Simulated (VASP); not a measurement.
Input:

```
Mo
1.0
    3.16402     0.00000     0.00000
    0.00000     3.16402     0.00000
    0.00000     0.00000    30.88690
Mo
10
Direct
  0.50000   0.00000   0.26951
  0.00000   0.50000   0.32073
  0.50000   0.00000   0.37195
  0.00000   0.50000   0.42317
  0.50000   0.00000   0.47439
  0.00000   0.50000   0.52561
  0.50000   0.00000   0.57683
  0.00000   0.50000   0.62805
  0.50000   0.00000   0.67927
  0.00000   0.50000   0.73049
```

The numbers are results of PBE GGA, VASP's PBE PAW potentials (set 64) (plane waves; VASP), not measurements. Run with PREC = Normal, EDIFF = 1E-5, 400 eV cut-off, 9×9×1 Γ-centred mesh, first-order Methfessel-Paxton smearing of 0.10 eV, potentials Mo_sv.

Q: The ions are relaxed. What does this cell relax into?

A: 
```
Mo
1.0
    3.16402     0.00000     0.00000
    0.00000     3.16402     0.00000
    0.00000     0.00000    30.88690
Mo
10
Direct
  0.50000   0.00000   0.27461
  0.00000   0.50000   0.31913
  0.50000   0.00000   0.37294
  0.00000   0.50000   0.42239
  0.50000   0.00000   0.47524
  0.00000   0.50000   0.52476
  0.50000   0.00000   0.57761
  0.00000   0.50000   0.62706
  0.50000   0.00000   0.68087
  0.00000   0.50000   0.72539
```

Q: How much energy does the relaxation gain?

A: The energy (σ→0) changes by -34.2 meV/atom, in 15 ionic steps.

The cell is a thin slab with vacuum, built from Mo (bcc): (100) face.
